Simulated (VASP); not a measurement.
All values below come from PBEsol GGA, VASP's PBE PAW potentials (set 64) (plane waves; VASP).

Gaps are without spin-orbit coupling. MnHO2 was run ferromagnetic, with one Mn per cell; other magnetic orders would change its gap.

Problem. Order these relaxed crystals by band gap, smallest first: PbS, Cmcm (63); RbCl, Fm-3m (225); MnHO2, Cm (8); ZnCl2, I-42d (122).

Solution. MnHO2, Cm (8) (0.26 eV), PbS, Cmcm (63) (0.98 eV), ZnCl2, I-42d (122) (4.04 eV), RbCl, Fm-3m (225) (4.89 eV)
